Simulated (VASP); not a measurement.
## ZrSeS: single point with PBE+D3(BJ)

ZrSeS, a slab with vacuum:

```xyz
3
Lattice="3.7015 0.0000 0.0000 -1.8508 3.2056 0.0000 0.0000 0.0000 23.5961" Properties=species:S:1:pos:R:3 pbc="T T T"
Zr    0.0000    0.0000    6.1473
S     0.0000    2.1371    7.5481
Se    1.8508    1.0685    4.5000
```

The cell was built by a generator and needn't be a form met in nature.

The cell isn't the ideal one: the lower layer alone in the bilayer's cell.

```json
{"Program": "VASP 6.6.1", "Task": "single point", "Functional": "PBE", "Dispersion": "D3(BJ)", "Potentials or basis": "VASP PAW PBE potentials, release 64 (Zr_sv, S, Se)", "Cutoff": "520 eV", "k mesh": "9 × 9 × 1", "Occupations": "gaussian, width 0.05 eV", "Spin": "no spin polarisation"}
```

The largest force is 0.017 eV/Å and the band gap on the k mesh is 0.65 eV, indirect (least direct gap 1.24 eV). The dispersion energy per atom is -0.259 eV.

Forces on the atoms (eV/Å):
```
Zr   0.000  0.000  0.008
S    0.000  0.000  0.009
Se   0.000  0.000 -0.017
```

Levels at points of the mesh, in eV from the valence-band top:
```csv
k point,band 9,band 10,band 11,band 12,band 13,band 14,band 15,band 16
"(0.00, 0.00, 0.00)",-2.86,-1.23,0.00,0.00,1.24,1.24,1.98,4.72
```

Run time: 98 s on 1 thread of Intel(R) Xeon(R) Platinum 8259CL CPU @ 2.50GHz (Skylake/Cascade Lake) (shared host), peak memory 0.42 GiB.
